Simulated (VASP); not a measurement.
The system is Ti2SiTe2.

```xyz
5
Lattice="4.3654 0.0000 0.0000 -2.1827 3.7805 0.0000 0.0000 0.0000 7.0930" Properties=species:S:1:pos:R:3 pbc="T T T"
Ti    0.0000    0.0000    7.0559
Ti    2.1827    1.2602    4.4717
Si    0.0000    2.5204    2.6094
Te    2.1827    1.2602    1.6902
Te    0.0000    2.5204    5.4516
```

The cell was built by a generator and needn't be a form met in nature.

| Quantity | Value |
| --- | --- |
| Program | VASP 6.6.1 |
| Task | relaxation of cell and atoms |
| Functional | PBE |
| Potentials or basis | VASP PAW PBE potentials, release 64 (Ti_sv, Si, Te) |
| Cutoff | 520 eV |
| k mesh | 4 × 4 × 2 |
| Occupations | gaussian, width 0.15 eV |
| Spin | no spin polarisation |

At the start: pressure -0.9 GPa; volume 23.41 Å³/atom.

Problem. Where does the relaxation end?

Solution. Over 22 steps the energy falls by 416.3 meV/atom and the volume is 22.55 Å³/atom (-3.7 %); space group P3m1 (No. 156, to 0.05 Å).

Step by step:
```csv
step,energy change (eV),largest force (eV/Å),pressure (GPa),volume (Å³)
1,0.0000,2.3091,-0.90,117.06
2,-0.4326,1.5341,-1.04,114.84
3,-0.8943,1.2198,0.89,110.64
4,-0.9074,1.2630,1.52,109.76
5,-1.2460,1.1288,-0.01,112.82
6,-1.3564,1.8668,0.90,121.69
7,-1.5482,1.4361,-0.79,117.21
8,-1.8257,0.8926,1.45,115.23
9,-1.8268,0.9378,1.44,115.17
10,-1.9526,0.5367,-2.74,121.02
11,-1.9596,0.5895,-2.23,119.95
12,-2.0280,0.6626,0.91,113.36
13,-2.0359,0.6417,0.33,114.93
14,-2.0682,0.1978,-0.77,114.71
15,-2.0690,0.1948,-0.86,114.69
16,-2.0754,0.1393,0.93,110.98
17,-2.0790,0.1523,0.37,112.32
18,-2.0790,0.1565,0.43,112.49
19,-2.0760,0.1436,-0.24,113.58
20,-2.0787,0.1476,-0.09,112.68
21,-2.0790,0.1318,0.01,112.54
22,-2.0816,0.0505,0.01,112.76
```

Final structure:
```xyz
5
Lattice="3.9409 0.0000 0.0000 -1.9705 3.4129 0.0000 0.0000 0.0000 8.3835" Properties=species:S:1:pos:R:3 pbc="T T T"
Ti    0.0000    0.0000    8.3555
Ti    1.9705    1.1376    4.7705
Si    0.0000    2.2753    3.7639
Te    1.9705    1.1376    1.6365
Te    0.0000    2.2753    6.6241
```

Caveat: the k mesh is coarse (spacing up to 0.44 Å⁻¹), so the values aren't converged; the relaxation stopped at a loose force limit of 0.08 eV/Å, so its end isn't a converged minimum.

Time and hardware: the PBE cell relaxation behind this (5 atoms in its input) took 1.9 min of wall time on 2 MPI ranks of Intel Xeon 6975P-C (Granite Rapids). Command: `mpirun -np 2 vasp_std > vasp.out`. The host was shared, so the time is rough.
